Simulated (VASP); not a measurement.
# Rh in VASP: single point with PBEsol

Aim: the single point of Rh with PBEsol.

Program: VASP 6.6.1. These are calculated values, not measurements. Logs are shortened: lines on timing, memory, paths and dates and some standing lists are left out, and cuts for length are marked.

### 1 The cell of the first run

The cell holds a slab with vacuum, 7 atoms: a = 2.687 Å, b = 2.687 Å, c = 29.164 Å, α = 90.00°, β = 90.00°, γ = 120.00°.

### 2 Single point, PBEsol

Contents of INCAR:

```
PREC = Accurate
ENCUT = 520
EDIFF = 1E-6
ISMEAR = 1
SIGMA = 0.1
LREAL = False
LASPH = True
NELM = 60
ALGO = Normal
ISIF = 2
LWAVE = False
LCHARG = False
LDIPOL = True
IDIPOL = 3
DIPOL = 0.5 0.5 0.500
GGA = PS
NBANDS = 62
```

Contents of KPOINTS:

```
regular mesh
0
Gamma
  18 18 1
```

Contents of POSCAR:

```
Rh
1.0
    2.6870057685      0.0000000000      0.0000000000
   -1.3435028843      2.3270152556      0.0000000000
    0.0000000000      0.0000000000     29.1635861375
Rh
7
Direct
    0.0000000000      0.0000000000      0.2732943858
    0.3333333333      0.6666666667      0.3479999820
    0.6666666667      0.3333333333      0.4234708171
    0.0000000000      0.0000000000      0.5000000000
    0.3333333333      0.6666666667      0.5765291818
    0.6666666667      0.3333333333      0.6520000168
    0.0000000000      0.0000000000      0.7267056131
```

Potentials or basis: VASP PAW PBE potentials, release 64 (Rh_pv).

Run with:

```bash
$ cat potpaw_PBE.64/Rh_pv/POTCAR > POTCAR
$ mpirun -np 1 vasp_std > vasp.out
```

OUTCAR:

```text
PREC = Accurate
   ENCUT = 520
   EDIFF = 1E-6
   ISMEAR = 1
   LREAL = False
   LASPH = True
   NELM = 60
   ISIF = 2
   GGA = PS

 ion  position               nearest neighbor table
   1  0.000  0.000  0.273-   2 2.67   2 2.67   2 2.67
   2  0.333  0.667  0.348-   1 2.67   1 2.67   1 2.67   3 2.69   3 2.69   3 2.69
   3  0.667  0.333  0.423-   2 2.69   2 2.69   2 2.69   4 2.72   4 2.72   4 2.72
   4  0.000  0.000  0.500-   5 2.72   5 2.72   5 2.72   3 2.72   3 2.72   3 2.72
   5  0.333  0.667  0.577-   6 2.69   6 2.69   6 2.69   4 2.72   4 2.72   4 2.72
   6  0.667  0.333  0.652-   7 2.67   7 2.67   7 2.67   5 2.69   5 2.69   5 2.69
   7  0.000  0.000  0.727-   6 2.67   6 2.67   6 2.67

  LATTYP: Found a hexagonal cell.
 ALAT       =     2.6870057685
 C/A-ratio  =    10.8535629061

  Lattice vectors:

 A1 = (   2.6870057685,   0.0000000000,   0.0000000000)
 A2 = (  -1.3435028843,   2.3270152556,   0.0000000000)
 A3 = (   0.0000000000,   0.0000000000,  29.1635861375)

Analysis of symmetry for initial positions (statically):
=====================================================================
 Subroutine PRICEL returns:
 Original cell was already a primitive cell.

 Routine SETGRP: Setting up the symmetry group for a
 hexagonal supercell.

 Subroutine GETGRP returns: Found 12 space group operations
 (whereof 12 operations were pure point group operations)
 out of a pool of 24 trial point group operations.

The static configuration has the point symmetry D_3d.

Analysis of symmetry for dynamics (positions and initial velocities):
=====================================================================
 Subroutine PRICEL returns:
 Original cell was already a primitive cell.

 Routine SETGRP: Setting up the symmetry group for a
 hexagonal supercell.

 Subroutine GETGRP returns: Found 12 space group operations
 (whereof 12 operations were pure point group operations)
 out of a pool of 24 trial point group operations.

The dynamic configuration has the point symmetry D_3d.

 Subroutine INISYM returns: Found 12 space group operations
 (whereof 12 operations are pure point group operations),
 and found     1 'primitive' translations

----------------------------------------------------------------------------------------

                                     Primitive cell

  volume of cell :     182.3513

  direct lattice vectors                    reciprocal lattice vectors
     2.687005769  0.000000000  0.000000000     0.372161464  0.214867521  0.000000000
    -1.343502884  2.327015256  0.000000000     0.000000000  0.429735043  0.000000000
     0.000000000  0.000000000 29.163586138     0.000000000  0.000000000  0.034289336

  length of vectors
     2.687005769  2.687005768 29.163586138     0.429735043  0.429735043  0.034289336

  position of ions in fractional coordinates (direct lattice)
     0.000000000  0.000000000  0.273294386
     0.333333333  0.666666667  0.347999982
     0.666666667  0.333333333  0.423470817
     0.000000000  0.000000000  0.500000000
     0.333333333  0.666666667  0.576529182
     0.666666667  0.333333333  0.652000017
     0.000000000  0.000000000  0.726705613

  ion indices of the primitive-cell ions
   primitive index   ion index
                 1           1
                 2           2
                 3           3
                 4           4
                 5           5
                 6           6
                 7           7

----------------------------------------------------------------------------------------

 KPOINTS: regular mesh

Automatic generation of k-mesh.
 Grid dimensions read from file:
 generate k-points for:   18   18    1

 Generating k-lattice:

  Cartesian coordinates                     Fractional coordinates (reciprocal lattice)
     0.020675637  0.011937085  0.000000000     0.055555556  0.000000000  0.000000000
     0.000000000  0.023874169  0.000000000     0.000000000  0.055555556  0.000000000
     0.000000000  0.000000000  0.034289336     0.000000000  0.000000000  1.000000000

  Length of vectors
     0.023874169  0.023874169  0.034289336

  Shift w.r.t. Gamma in fractional coordinates (k-lattice)
     0.000000000  0.000000000  0.000000000

 Subroutine IBZKPT returns following result:
 ===========================================

 Found     37 irreducible k-points:

 Following reciprocal coordinates:
            Coordinates               Weight
  0.000000  0.000000  0.000000      1.000000
  0.055556  0.000000  0.000000      6.000000
  0.111111  0.000000  0.000000      6.000000
  0.166667 -0.000000  0.000000      6.000000
  0.222222  0.000000  0.000000      6.000000
  0.277778 -0.000000  0.000000      6.000000
[... 16 lines left out ...]
  0.333333  0.111111  0.000000     12.000000
  0.388889  0.111111  0.000000     12.000000
 [... further k-points ...]
   k-points           NKPTS =     37   k-points in BZ     NKDIM =     37   number of bands    NBANDS=     62
   number of dos      NEDOS =    301   number of ions     NIONS =      7
   total plane-waves  NPLWV =  89600
   dimension x,y,z NGX =    20 NGY =   20 NGZ =  224
   dimension x,y,z NGXF=    40 NGYF=   40 NGZF=  448
   ions per type =               7
   NGX,Y,Z   is equivalent  to a cutoff of  12.37, 12.37, 12.77 a.u.
   NGXF,Y,Z  is equivalent  to a cutoff of  24.75, 24.75, 25.54 a.u.
 SYSTEM =  unknown system
   PREC   = accura    normal or accurate (medium, high low for compatibility)
   ISTART =      0    job   : 0-new  1-cont  2-samecut
   ICHARG =      2    charge: 1-file 2-atom 10-const
   ISPIN  =      1    spin polarized calculation?
   LNONCOLLINEAR =      F non collinear calculations
   LSORBIT =      F    spin-orbit coupling
   LASPH  =      T    aspherical Exc in radial PAW
   ENCUT  =  520.0 eV  38.22 Ry    6.18 a.u.   5.00  5.00 54.22*2*pi/ulx,y,z
   NELM   =     60;   NELMIN=  2; NELMDL= -5     # of ELM steps
   EDIFF  = 0.1E-05   stopping-criterion for ELM
   LREAL  =      F    real-space projection
   EDIFFG = 0.1E-04   stopping-criterion for IOM
   NSW    =      0    number of steps for IOM
   IBRION =     -1    ionic relax: 0-MD 1-quasi-New 2-CG
   NFREE  =      0    steps in history (QN), initial steepest desc. (CG)
   ISIF   =      2    stress and relaxation
   ISYM   =      2    0-nonsym 1-usesym 2-fastsym
   POTIM  = 0.5000    time-step for ionic-motion
   TEBEG  =    0.0;   TEEND  =   0.0 temperature during run
   PSTRESS=    0.0 pullay stress
   NELECT =     105.0000    total number of electrons
   NUPDOWN=      -1.0000    fix difference up-down
   EMIN   =  10.00;   EMAX   =-10.00  energy-range for DOS
   EFERMI =   0.00;   METHOD = LEGACY
   ISMEAR =     1;   SIGMA  =   0.10  broadening in eV -4-tet -1-fermi 0-gaus
   EFERMI_NEDOS =   21; number of points for ismear=-14 and -15
   IALGO  =     38    algorithm
   IMIX   =      4    mixing-type and parameters
     AMIX     =   0.40;   BMIX     =  1.00
     AMIX_MAG =   1.60;   BMIX_MAG =  1.00
  volume/ion in A,a.u.               =      26.05       175.80
  Fermi-wavevector in a.u.,A,eV,Ry     =   1.361973  2.573755 25.238387  1.854969
  Thomas-Fermi vector in A             =   2.488502
   LORBIT       =      0    0 simple, 1 ext, 2 COOP (PROOUT), +10 PAW based schemes
   GGA     = PS    functional components
   LHFCALC =     F    Hartree Fock is set to
   AEXX    =    0.0000 exact exchange contribution
   IVDW    =     0    specifies the selected vdW correction
   LEPSILON=     F    determine dielectric tensor
   LRPA    =     F    only Hartree local field effects (RPA)
 non-spin polarized calculation
 Methfessel and Paxton  Order N= 1 SIGMA  =   0.10
  energy-cutoff  :      520.00
  volume of cell :      182.35
 maximum number of plane-waves:      4983
 NGX is ok and might be reduce to    20
   NGX =  9   NGY =  9   NGZ =109

 dipolmoment           0.000000      0.000000     -0.000000 electrons x Angstroem

 number of electron     105.0000004 magnetization

 dipolmoment           0.000000      0.000000      0.000001 electrons x Angstroem

 Free energy of the ion-electron system (eV)
  ---------------------------------------------------
  ext. energy  EPLUGINS =         0.00000000
  ---------------------------------------------------
  free energy    TOTEN  =       -55.00752990 eV

  energy without entropy =      -55.01025365  energy(sigma->0) =      -55.00843781

 E-fermi :   3.7121     XC(G=0):  -8.1552

 val. band max:        3.7041404387   @ k =   0.3333   0.3333   0.0000
 cond. band min:       3.7181254591   @ k =   0.2778   0.1111   0.0000
 fundamental gap:      0.0139850204
 Fermi energy:         3.7120534374

 k-point     1 :       0.0000    0.0000    0.0000
  band No.  band energies     occupation
      1     -43.3084      2.00000
      2     -43.2521      2.00000
      3     -43.0465      2.00000
      4     -42.8845      2.00000
      5     -42.7602      2.00000
      6     -42.7602      2.00000
[... 54 lines left out ...]
     61       4.2061     -0.00000
     62       4.2061     -0.00000

 k-point     2 :       0.0556    0.0000    0.0000
  band No.  band energies     occupation
      1     -43.3023      2.00000
      2     -43.2477      2.00000
      3     -43.0457      2.00000
      4     -42.8888      2.00000
      5     -42.7780      2.00000
      6     -42.7747      2.00000
[... 54 lines left out ...]
     61       4.1733     -0.00000
     62       4.2136     -0.00000

 k-point     3 :       0.1111    0.0000    0.0000
  band No.  band energies     occupation
      1     -43.2846      2.00000
      2     -43.2353      2.00000
      3     -43.0451      2.00000
      4     -42.9073      2.00000
      5     -42.8288      2.00000
      6     -42.8118      2.00000
[... 1354 lines left out ...]
     61       7.4583      0.00000
     62       8.8794      0.00000

 k-point    24 :       0.3889    0.1111    0.0000
  band No.  band energies     occupation
      1     -43.3291      2.00000
      2     -43.3199      2.00000
      3     -43.2701      2.00000
      4     -43.2429      2.00000
      5     -43.2029      2.00000
      6     -43.0441      2.00000
[... 54 lines left out ...]
     61       8.1261      0.00000
     62       9.1164      0.00000

 [... further k-points ...]

------------------------ aborting loop because EDIFF is reached ----------------------------------------

 vacuum level on the upper side and lower side of the slab       (xc-potential included)        -0.141        -0.141

  FORCE on cell =-STRESS in cart. coord.  units (eV):
  Direction    XX          YY          ZZ          XY          YZ          ZX
  --------------------------------------------------------------------------------------
  -------------------------------------------------------------------------------------
  Total       -5.9885529     -5.9885529     -5.6994471      0.0000000      0.0000000      0.0000000
  in kB      -52.6167130    -52.6167130    -50.0765674      0.0000000      0.0000000      0.0000000
  external PRESSURE =     -51.7699978 kB  Pullay stress =       0.0000000 kB

 VOLUME and BASIS-vectors are now :
 -----------------------------------------------------------------------------
  energy-cutoff  :      520.00
  volume of cell :      182.35
      direct lattice vectors                 reciprocal lattice vectors
     2.687005769  0.000000000  0.000000000     0.372161464  0.214867521  0.000000000
    -1.343502884  2.327015256  0.000000000     0.000000000  0.429735043  0.000000000
     0.000000000  0.000000000 29.163586138     0.000000000  0.000000000  0.034289336

 POSITION                                       TOTAL-FORCE (eV/Angst)
 -----------------------------------------------------------------------------------
      0.00000      0.00000      7.97024        -0.000000      0.000000      0.444284
     -0.00000      1.55134     10.14893        -0.000000      0.000000     -0.020914
      1.34350      0.77567     12.34993        -0.000000      0.000000     -0.010173
      0.00000      0.00000     14.58179         0.000000      0.000000      0.000000
     -0.00000      1.55134     16.81366        -0.000000      0.000000      0.010173
      1.34350      0.77567     19.01466         0.000000      0.000000      0.020914
      0.00000      0.00000     21.19334         0.000000      0.000000     -0.444284
 -----------------------------------------------------------------------------------
    total drift:                                0.000000     -0.000000      0.000269

  FREE ENERGIE OF THE ION-ELECTRON SYSTEM (eV)
  ---------------------------------------------------
  free  energy   TOTEN  =       -55.0075298983 eV

  energy  without entropy=      -55.0102536460  energy(sigma->0) =      -55.00843781

 vacuum level on the upper side and lower side of the slab         8.901         8.901
```

It took 14 min on 1 thread of Intel Xeon Platinum 8259CL at 2.50GHz (Skylake/Cascade Lake), shared host; peak memory 0.45 GiB.

Results:

* Free energy: -55.0075 eV
* Largest force: 0.444 eV/Å
* Band gap on the k mesh: zero (an odd number of electrons rules out a gap without spin polarisation)

Forces on the atoms (eV/Å):
```
Rh   0.000  0.000  0.444
Rh   0.000  0.000 -0.021
Rh   0.000  0.000 -0.010
Rh   0.000  0.000  0.000
Rh   0.000  0.000  0.010
Rh   0.000  0.000  0.021
Rh   0.000  0.000 -0.444
```

Levels at points of the mesh, in eV from the Fermi level:
| k point | band 49 | band 50 | band 51 | band 52 | band 53 | band 54 |
| --- | --- | --- | --- | --- | --- | --- |
| (0.00, 0.00, 0.00) | -1.03 | -1.00 | -1.00 | -0.89 | -0.89 | -0.80 |
| (0.50, 0.00, 0.00) | 0.60 | 0.60 | 0.67 | 0.69 | 0.76 | 0.89 |

Caveat: the PAW data sets were made with another functional, which shifts forces and pressure a little.
